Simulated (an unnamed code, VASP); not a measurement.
## WSe2: VASP beside the unnamed code

Aim: how closely do two programs agree when they are given the same cell, functional and k mesh? The cell is generated by rule, not measured, and may not be a known phase. Of the first pair: The structure shown is the start of the unnamed-code relaxation below; VASP solves that cell, so the two are compared at the walk's first step.

Program: the unnamed code. Level of theory: plane waves, with VASP 6.6.1 beside it; PBE with D3(BJ). Results are calculated unless marked as measured.

## (1) The structure

Symmetry: R3m, No. 160, trigonal system. Conventional cell: a = 3.300 Å, b = 3.300 Å, c = 19.500 Å, α = 90.00°, β = 90.00°, γ = 120.00°. Nearest to Se lie 3 W at 2.54 Å. Se has 3 W at 2.54 Å nearest. W has 6 Se at 2.54 Å nearest. Farther neighbours and most contacts between anions are not listed.

Structure file:

```cif
data_structure
_symmetry_space_group_name_H-M 'R3m:H'
_symmetry_Int_Tables_number 160
_cell_length_a 3.3000
_cell_length_b 3.3000
_cell_length_c 19.5000
_cell_angle_alpha 90.000
_cell_angle_beta 90.000
_cell_angle_gamma 120.000
_cell_volume 183.90
loop_
_atom_site_label
_atom_site_type_symbol
_atom_site_symmetry_multiplicity
_atom_site_Wyckoff_symbol
_atom_site_fract_x
_atom_site_fract_y
_atom_site_fract_z
_atom_site_occupancy
Se1 Se 3 a 0.33333 0.66667 0.00000 1
Se2 Se 3 a 0.33333 0.66667 0.17231 1
W1 W 3 a 0.00000 0.00000 0.08615 1
```

## (2) the unnamed code: relaxation, PBE with D3(BJ)

The unnamed code runs on its default PAW (the set named soft_2) files.

The two programs are compared at the cell with which this relaxation starts, whose forces are those of its first step.

input.yaml

```yaml
crystal:
  lattice:
    - [3.3, 0.0, 0.0]
    - [-1.65, 2.8578838325, 0.0]
    - [0.0, 0.0, 19.5]
  atoms:
    - { symbol: Se, position: [0.3333333333, 0.6666666667, 0.0] }
    - { symbol: W, position: [0.0, 0.0, 0.0861538462] }
    - { symbol: Se, position: [0.3333333333, 0.6666666667, 0.1723076923] }
    - { symbol: Se, position: [0.0, 0.0, 0.3333333333] }
    - { symbol: W, position: [0.6666666667, 0.3333333333, 0.4194871795] }
    - { symbol: Se, position: [0.0, 0.0, 0.5056410256] }
    - { symbol: Se, position: [0.6666666667, 0.3333333333, 0.6666666667] }
    - { symbol: W, position: [0.3333333333, 0.6666666667, 0.7528205128] }
    - { symbol: Se, position: [0.6666666667, 0.3333333333, 0.838974359] }
kpoints:
  mp_grid: { grid: [8, 8, 2] }
scf:
  occupations: { method: fixed }
  max_iter: 120
hamiltonian:
  xc: pbe
  dispersion: d3bj
output: {}
relax:
  f_tol: 0.01
  max_steps: 40
  cell: { fix: [a, b, angles] }
```

Run with:

```
> dft run input.yaml --threads 4 --pin off --max-ram 10240MiB --backend cpu --events-out ev --progress --plain --runs-dir out
```

Numbers of over 12 decimals in the logs are rounded to 6 here.

What it wrote:

```text
Engine: dft, x86_64-unknown-linux-gnu
Pseudopotentials: kind: paw
Pseudopotential: Se, paw, valence charge 16, recommended cutoff 420 eV (normal), Se.paw
Pseudopotential: W, paw, valence charge 14, recommended cutoff 420 eV (normal), W.paw
Functional definition: PBE
  parameter kappa = 0.804
  parameter beta = 0.066725
  exchange = pbe_x(kappa = kappa, mu = beta*pi^2/3)
  correlation = pbe_c(beta = beta)
Crystal: 9 atoms, lattice volume = 183.905 Å³
Basis set: ecut = 420 eV, 3677 PW (Γ), exchange–correlation on 48×48×270 points (8 copies of the dense FFT grid, shifted against one another)
Bands: 83, of which v1, the nominal top of the filled ones, is band 69 counted from 1 (68 counted from 0)
Symmetry: 18 space group operations
Space group: R3m (ITA 160), of the structure as read, at distance tolerance 5.7e-5 Å
k-points: 20 of 128 (time reversal used)
Non-local potential: Se, projectors of the file, l = 0: 2, l = 1: 2, l = 2: 3, l = 3: 1
Non-local potential: W, projectors of the file, l = 0: 3, l = 1: 2, l = 2: 2, l = 3: 1
PAW form: soft (Blöchl's): semilocal exchange-correlation on the pseudo side does not see the compensation charge
PAW one-centre angular grid: Se, 590 points (default); XC on 64 Gauss nodes
PAW one-centre angular grid: W, 590 points (default); XC on 64 Gauss nodes
Initial density: superposition of atomic densities (neutral atoms: chi_scale 0, normalization atom), corrected by the library's trained network
Initial wavefunctions: pseudopotential atomic-orbital guess
Functional: x = pbe(κ = 0.804, μ = 0.219515), c = pbe(β = 0.066725)
SCF iter   1: F=—  HF=-63977.960657 eV  |F-HF|=—  |Δ(HF+E_count)|=         —  Δρ=4.31e-3  dr2=8.47e-3  ethr=1.77e-3  ⟨swp⟩=4.9  Hψ=5093  notcnv=0  defer=212
preconditioner: auto → Resta (q_TF=auto, 2.601 Å⁻¹)  ε∞=6.3  [insulator: Δε(μ)=1.106 eV  Ē_g=8.734 eV  n_scr=70 (ndim 8)  ℏωp=20.1 eV  f_vac=0.043  ε∞_Penn≈6.3]
SCF iter   2: F=—  HF=-63977.973671 eV  |F-HF|=—  |Δ(HF+E_count)|=   1.30e-2  Δρ=2.50e-3  dr2=2.80e-3  ethr=6.14e-6  ⟨swp⟩=2.0  Hψ=2823  notcnv=0  defer=234
SCF iter   3: F=—  HF=-63977.980158 eV  |F-HF|=—  |Δ(HF+E_count)|=   6.49e-3  Δρ=2.80e-4  dr2=3.04e-4  ethr=2.03e-6  ⟨swp⟩=2.0  Hψ=2166  notcnv=0  defer=234
SCF iter   4: F=—  HF=-63977.980108 eV  |F-HF|=—  |Δ(HF+E_count)|=   5.05e-5  Δρ=8.96e-5  dr2=8.33e-6  ethr=2.20e-7  ⟨swp⟩=2.0  Hψ=2831  notcnv=0  defer=112
SCF iter   5: F=—  HF=-63977.980024 eV  |F-HF|=—  |Δ(HF+E_count)|=   8.32e-5  Δρ=3.38e-5  dr2=1.62e-6  ethr=6.04e-9  ⟨swp⟩=2.0  Hψ=2568  notcnv=0  defer=112
SCF iter   6: F=—  HF=-63977.980028 eV  |F-HF|=—  |Δ(HF+E_count)|=   3.74e-6  Δρ=1.05e-5  dr2=3.45e-7  ethr=1.18e-9  ⟨swp⟩=2.0  Hψ=2789  notcnv=0  defer=112
SCF iter   7: F=-63977.980029 eV  HF=-63977.980029 eV  |F-HF|=5.57e-8  |Δ(HF+E_count)|=   4.85e-7  Δρ=4.10e-6  dr2=5.49e-8  ethr=7.25e-11  ⟨swp⟩=4.3  Hψ=5766  notcnv=0
SCF 1 converged in 7 iterations: F = -63977.980029 eV  dr2 = 5.49e-8
  greatest PAW one-centre occupation: 1.000 electrons in one spin orbital (limit 2), on the Se atom at site 8 (counted from 0), in its partial waves of l = 2
relax step   1: F+E_penalty+E_count = -63977.98002870 eV  Δ(F+E_penalty+E_count) = +0.000e0 eV  max|allowed force component| = 3.060e-2 eV/Å  Δτ_max = 0.0000 Å  P = -1.382 GPa  Ω = 183.905 Å³  fix = [a, b, alpha, beta, gamma]  reactions: a -1.458, b -1.458 GPa  (7 SCF iters, dr2 threshold 1.00e-7 eV, accepted)
[...]
relax step   3: F+E_penalty+E_count = -63977.99184559 eV  Δ(F+E_penalty+E_count) = -4.787e-3 eV  max|allowed force component| = 1.377e-1 eV/Å  Δτ_max = 0.0353 Å  P = -0.253 GPa  Ω = 180.468 Å³  energy of the carried Pulay correction = +6.221e-4 eV  fix = [a, b, alpha, beta, gamma]  reactions: a -0.793, b -0.793 GPa  (6 SCF iters, dr2 threshold 9.00e-7 eV, accepted)
[...]
relax step   4: F+E_penalty+E_count = -63977.99458852 eV  Δ(F+E_penalty+E_count) = -2.743e-3 eV  max|allowed force component| = 1.063e-2 eV/Å  Δτ_max = 0.0106 Å  P = -0.818 GPa  Ω = 180.129 Å³  energy of the carried Pulay correction = +6.839e-4 eV  fix = [a, b, alpha, beta, gamma]  reactions: a -1.167, b -1.167 GPa  (5 SCF iters, dr2 threshold 9.00e-7 eV, accepted)
[...]
relax step   5: F+E_penalty+E_count = -63977.99464140 eV  Δ(F+E_penalty+E_count) = -5.288e-5 eV  max|allowed force component| = 4.823e-4 eV/Å  Δτ_max = 0.0004 Å  P = -0.750 GPa  Ω = 180.017 Å³  energy of the carried Pulay correction = +7.046e-4 eV  fix = [a, b, alpha, beta, gamma]  reactions: a -1.125, b -1.125 GPa  (5 SCF iters, dr2 threshold 3.64e-8 eV, accepted)
[...]
relax step   6: F+E_penalty+E_count = -63977.99392404 eV  Δ(F+E_penalty+E_count) = +7.174e-4 eV  max|allowed force component| = 5.186e-4 eV/Å  Δτ_max = 0.0000 Å  P = -0.751 GPa  Ω = 180.017 Å³  fix = [a, b, alpha, beta, gamma]  reactions: a -1.125, b -1.125 GPa  stress off target by 1.29e-3 GPa on what of the cell is left free  SCF on the basis re-selected at this cell (its energy is not comparable with the rows above)  (6 SCF iters)
basis re-selected at this cell: Δ(F+E_penalty+E_count) = +7.174e-4 eV, ΔP = -0.000 GPa vs the last step (what re-selecting the basis moved, of the pressure what is left beyond the Pulay correction that the steps carried, after the strain that the cell walked since its last selection, with what the two solves' SCF thresholds leave and, on support functions, any second-order correction that the steps lacked; it is no measure of the basis error at this ecutwfc). The dense FFT grid was sized anew with the basis: this SCF ran on 24×24×128 points, the steps before it on 24×24×135, so part of this shift can come from that change (see relax.cell in the input reference). [rest of the remark cut]
SCF converged after 6 iterations
Free energy (F): -63977.993924 eV
Harris-Foulkes:  -63977.993924 eV  (|F-HF|=4.37e-11)
Internal energy: -63977.993924 eV  (E = F + TS)
E sigma→0 (E₀):  -63977.993924 eV
Fermi energy:    13.291914 eV
--- Per-component energies (eV) ---
  E_band       = -2491.555398
  E_kinetic    = 2068.337238
  E_local      = -16657.002881  (includes V_loc(G=0)·N_el)
  E_nonlocal   = -3569.426505
  E_hartree    = 8020.456261
  E_xc         = -1429.612054
  E_vxc        = -1310.429885  (∫ρ·V_xc dr)
  E_paw        = -37156.692106  (= ΣΔE_a)
  E_vpaw       = 936.058199  (= ΣTr[D̂ρ^β])
  E_aug_tail   = -0.003709  (compensation charges beyond the density's cutoff)
  E_ewald      = -15249.802043
  E_disp       = -4.248124  (pairwise vdW)
  E_smearing   = -0.000000  (= −TS)
  E_closure    = 0.000000  (closes the sum)
  Σ components = -63977.993924   (vs F -63977.993924, Δ=0.00e0)
--- Forces (eV/Å), atoms counted from 1 ---
  atom   1  Se    -0.00000000    -0.00000000    -0.00003279
  atom   2  W     -0.00000000     0.00000000    -0.00048577
  atom   3  Se     0.00000000    -0.00000000     0.00051867
  atom   4  Se     0.00000000    -0.00000000    -0.00003279
  atom   5  W      0.00000000     0.00000000    -0.00048577
  atom   6  Se     0.00000000    -0.00000000     0.00051867
  atom   7  Se     0.00000000    -0.00000000    -0.00003279
  atom   8  W      0.00000000     0.00000000    -0.00048577
  atom   9  Se     0.00000000    -0.00000000     0.00051867
  max |Σ_I F_I| component: 3.43e-7 eV/Å
--- Stress (GPa, compression-positive) ---
       -1.125192      -0.000000      -0.000000
        0.000000      -1.125192       0.000000
       -0.000000       0.000000      -0.001287
  P = ⅓ Tr σ = -0.7506 GPa (-7.506 kbar)
--- Relaxed structure (5 steps of the walk, 5 accepted, 1 SCFs on fresh bases) ---
  F+E_penalty+E_count = -63977.99392404 eV   max|allowed force component| = 5.186e-4 eV/Å   (the final SCF, on the basis selected at the relaxed cell)
  cell:  # Å, volume = 180.0169 Å³
    - [3.300000, 0, 0]
    - [-1.650000, 2.857884, 0]
    - [0, 0, 19.087748]
  atoms:
    - { symbol: Se, position: [0.333333, 0.666667, -0.00160338] }
    - { symbol: W, position: [0, 0, 0.086120] }
    - { symbol: Se, position: [0.333333, 0.666667, 0.173945] }
    - { symbol: Se, position: [7.012545764650461e-19, 0, 0.331730] }
    - { symbol: W, position: [0.666667, 0.333333, 0.419453] }
    - { symbol: Se, position: [-7.161319114601608e-19, 0, 0.507278] }
    - { symbol: Se, position: [0.666667, 0.333333, 0.665063] }
    - { symbol: W, position: [0.333333, 0.666667, 0.752786] }
    - { symbol: Se, position: [0.666667, 0.333333, 0.840612] }
```

Wall time 9.9 s (4 threads of AMD EPYC 9R45 (Zen 5), shared host); peak memory 0.79 GiB.

The column dr2 measures how far the density is from self-consistency, as an energy; F and HF (Harris–Foulkes) agree once it is small.

## (3) VASP: single point, PBE with D3(BJ), start cell, pair 1

The same cell, functional and mesh now go to VASP, with its own data sets.

Lines of VASP's logs that name or quote its potential files are left out.

INCAR

```
SYSTEM = WSe2
PREC = Accurate
ENCUT = 520
EDIFF = 1E-06
NELM = 120
ISMEAR = 0
SIGMA = 0.01
LREAL = .FALSE.
ALGO = Normal
GGA = PE
IVDW = 12
NBANDS = 36
LASPH = .TRUE.
LORBIT = 11
LWAVE = .FALSE.
LCHARG = .FALSE.
ISIF = 2
GGA_COMPAT = .FALSE.
EFERMI = MIDGAP
KPAR = 2
```

POSCAR

```
WSe2
1.0
    3.3000000000      0.0000000000      0.0000000000
   -1.6500000000      2.8578840000      0.0000000000
    0.0000000000      0.0000000000     19.5000000000
Se W
6 3
Direct
    0.3333333333      0.6666666667      0.0000000000
    0.3333333333      0.6666666667      0.1723076923
    0.0000000000      0.0000000000      0.3333333333
    0.0000000000      0.0000000000      0.5056410256
    0.6666666667      0.3333333333      0.6666666667
    0.6666666667      0.3333333333      0.8389743590
    0.0000000000      0.0000000000      0.0861538462
    0.6666666667      0.3333333333      0.4194871795
    0.3333333333      0.6666666667      0.7528205128
```

KPOINTS

```
Automatic mesh
0
Gamma
8 8 2
0 0 0
```

PAW data sets: Se and W (PBE family, release 64).

Run with:

```
> mpirun -np 2 vasp_std
```

What it wrote:

```text
[banner, memory and clock lines left out]
running    2 mpi-ranks, on    1 nodes
 distrk:  each k-point on    1 cores,    2 groups
 distr:  one band on    1 cores,    1 groups

 POSCAR found type information on POSCAR SeW
 POSCAR found :  2 types and       9 ions
 LDA part: xc-table for (Slater+PW92), standard interpolation
 POSCAR, INCAR and KPOINTS ok, starting setup
 FFT: planning ... GRIDC
 FFT: planning ... GRID_SOFT
 FFT: planning ... GRID
 WAVECAR not read
 entering main loop
       N       E                     dE             d eps       ncg     rms          rms(c)
DAV:   1     0.276072799782E+03    0.27607E+03   -0.23137E+04  1440   0.130E+03
DAV:   2    -0.429524767259E+02   -0.31903E+03   -0.30648E+03  1916   0.269E+02
DAV:   3    -0.672645461845E+02   -0.24312E+02   -0.24017E+02  1736   0.720E+01
DAV:   4    -0.679563405570E+02   -0.69179E+00   -0.68852E+00  2072   0.122E+01
DAV:   5    -0.679660564773E+02   -0.97159E-02   -0.96976E-02  1892   0.139E+00    0.374E+01
DAV:   6    -0.655477966249E+02    0.24183E+01   -0.12546E+01  2048   0.139E+01    0.144E+01
DAV:   7    -0.651923687609E+02    0.35543E+00   -0.69625E+00  2000   0.111E+01    0.960E+00
DAV:   8    -0.648822295482E+02    0.31014E+00   -0.98398E-01  2044   0.495E+00    0.856E-01
DAV:   9    -0.648800037238E+02    0.22258E-02   -0.10692E-01  1996   0.141E+00    0.500E-01
DAV:  10    -0.648790893762E+02    0.91435E-03   -0.12153E-02  2004   0.523E-01    0.320E-01
DAV:  11    -0.648791671912E+02   -0.77815E-04   -0.18629E-03  1788   0.185E-01    0.193E-01
DAV:  12    -0.648792128626E+02   -0.45671E-04   -0.56399E-04  2024   0.114E-01    0.447E-02
DAV:  13    -0.648792226513E+02   -0.97887E-05   -0.55794E-05  2076   0.329E-02    0.837E-03
DAV:  14    -0.648792246622E+02   -0.20109E-05   -0.49667E-06  1728   0.101E-02    0.867E-03
DAV:  15    -0.648792251565E+02   -0.49428E-06   -0.47739E-07   988   0.318E-03
   1 F= -.69030511E+02 E0= -.69030511E+02  d E =0.000000E+00
```

OUTCAR, selected parts (step 3):

```text
ion  position               nearest neighbor table
   1  0.333  0.667  0.000-   7 2.54   7 2.54   7 2.54
   2  0.333  0.667  0.172-   7 2.54   7 2.54   7 2.54
   3  0.000  0.000  0.333-   8 2.54   8 2.54   8 2.54
   4  0.000  0.000  0.506-   8 2.54   8 2.54   8 2.54
   5  0.667  0.333  0.667-   9 2.54   9 2.54   9 2.54
   6  0.667  0.333  0.839-   9 2.54   9 2.54   9 2.54
   7  0.000  0.000  0.086-   2 2.54   2 2.54   1 2.54   1 2.54   2 2.54   1 2.54
   8  0.667  0.333  0.419-   4 2.54   4 2.54   3 2.54   3 2.54   4 2.54   3 2.54
   9  0.333  0.667  0.753-   5 2.54   5 2.54   6 2.54   6 2.54   5 2.54   6 2.54

  LATTYP: Found a hexagonal cell.
 ALAT       =     3.3000000000
 C/A-ratio  =     5.9090909091

 Subroutine GETGRP returns: Found  6 space group operations
 (whereof  6 operations were pure point group operations)

The static configuration has the point symmetry C_3v.

 Found     20 irreducible k-points:

   k-points           NKPTS =     20   k-points in BZ     NKDIM =     20   number of bands    NBANDS=     36

   dimension x,y,z NGX =    28 NGY =   28 NGZ =  150
   dimension x,y,z NGXF=    56 NGYF=   56 NGZF=  300

   ENCUT  =  520.0 eV  38.22 Ry    6.18 a.u.   6.14  6.14 36.26*2*pi/ulx,y,z

   NELECT =      54.0000    total number of electrons

 k-points in reciprocal lattice and weights: Automatic mesh
   0.00000000  0.00000000  0.00000000       0.008
   0.12500000  0.00000000  0.00000000       0.047
   0.25000000  0.00000000  0.00000000       0.047
   0.37500000  0.00000000  0.00000000       0.047
   0.50000000  0.00000000  0.00000000       0.023
   0.12500000  0.12500000  0.00000000       0.047
   0.25000000  0.12500000  0.00000000       0.094
   0.37500000  0.12500000  0.00000000       0.094
   0.25000000  0.25000000  0.00000000       0.047
[...]
0.25000000  0.25000000  0.50000000       0.047
   0.37500000  0.25000000  0.50000000       0.047

 average (electrostatic) potential at core
       1 -53.3363       2 -53.3393       3 -53.3363       4 -53.3393       5 -53.3363
       6 -53.3393       7 -40.8266       8 -40.8266       9 -40.8266

 E-fermi :   5.7785

 k-point     1 :       0.0000    0.0000    0.0000
  band No.  band energies     occupation
    ...
     23       3.7256      2.00000
     24       4.1161      2.00000
     25       4.1817      2.00000
     26       5.1329      2.00000
     27       5.1329      2.00000
     28       7.7968      0.00000
     29       7.7969      0.00000
     30       7.8621      0.00000
     31       7.8621      0.00000
     32       7.8623      0.00000
    ...

 k-point     2 :       0.1250    0.0000    0.0000
  band No.  band energies     occupation
    ...
     23       3.6083      2.00000
     24       4.1446      2.00000
     25       4.3512      2.00000
     26       4.8118      2.00000
     27       4.8208      2.00000
     28       7.1747      0.00000
     29       7.3928      0.00000
     30       7.4477      0.00000
     31       7.6276      0.00000
     32       7.6441      0.00000
    ...

 k-point     3 :       0.2500    0.0000    0.0000
  band No.  band energies     occupation
    ...
     23       3.3798      2.00000
     24       3.7236      2.00000
     25       3.9266      2.00000
     26       3.9975      2.00000
     27       4.0544      2.00000
     28       6.5080      0.00000
     29       7.0743      0.00000
     30       7.1451      0.00000
     31       7.1828      0.00000
     32       7.3461      0.00000
    ...

 Edisp (eV)   -4.15129

  Total      -2.16365    -2.16365    -1.91095     0.00000     0.00000     0.00000
  in kB     -18.84969   -18.84970   -16.64815     0.00000     0.00000     0.00000
  external pressure =      -18.12 kB  Pullay stress =        0.00 kB

  energy-cutoff  :      520.00
  volume of cell :      183.90
      direct lattice vectors                 reciprocal lattice vectors
     3.300000000  0.000000000  0.000000000     0.303030303  0.174954617  0.000000000
    -1.650000000  2.857884000  0.000000000     0.000000000  0.349909234  0.000000000
     0.000000000  0.000000000 19.500000000     0.000000000  0.000000000  0.051282051

 POSITION                                       TOTAL-FORCE (eV/Angst)
 -----------------------------------------------------------------------------------
     -0.00000      1.90526      0.00000         0.000000      0.000000      0.076115
     -0.00000      1.90526      3.36000        -0.000000     -0.000000     -0.055098
      0.00000      0.00000      6.50000         0.000000     -0.000000      0.076115
      0.00000      0.00000      9.86000         0.000000     -0.000000     -0.055098
      1.65000      0.95263     13.00000         0.000000      0.000000      0.076115
      1.65000      0.95263     16.36000         0.000000     -0.000000     -0.055098
      0.00000      0.00000      1.68000        -0.000000     -0.000000     -0.021017
      1.65000      0.95263      8.18000        -0.000000      0.000000     -0.021017
     -0.00000      1.90526     14.68000        -0.000000      0.000000     -0.021017
 -----------------------------------------------------------------------------------
    total drift:                                0.000000     -0.000001      0.000201

  FREE ENERGIE OF THE ION-ELECTRON SYSTEM (eV)
  ---------------------------------------------------
  free  energy   TOTEN  =       -69.0305107121 eV

  energy  without entropy=      -69.0305107121  energy(sigma->0) =      -69.03051071

 total charge
# of ion       s       p       d       tot
------------------------------------------
    1        1.477   2.346   0.069   3.891
    2        1.477   2.345   0.069   3.891
    3        1.477   2.346   0.069   3.891
    4        1.477   2.345   0.069   3.891
    5        1.477   2.346   0.069   3.891
    6        1.477   2.345   0.069   3.891
    7        0.534   0.612   4.166   5.313
    8        0.534   0.612   4.166   5.313
    9        0.534   0.612   4.166   5.313
--------------------------------------------------
tot         10.464  15.909  12.911  39.284

[... 3 further parts left out ...]
```

The run ends at a pressure of -1.81 GPa, with forces up to 0.076 eV/Å.

(Part 1 of 2 ends here.)

[Lines on the potential files, build, host, timing and source positions are cut from VASP's logs without a mark.]

[Logs are printed without paths, hosts, clocks, repeated set-up lines and the standing remarks that a program may print on its own settings, such as how far it seeks lower states.]

[Hosts, paths, dates, database ids (printed as entryN), source tags and the programs' standing remarks are cut or masked in the printed files.]

[VASP runs that did not converge can be left out without a line of their own.]
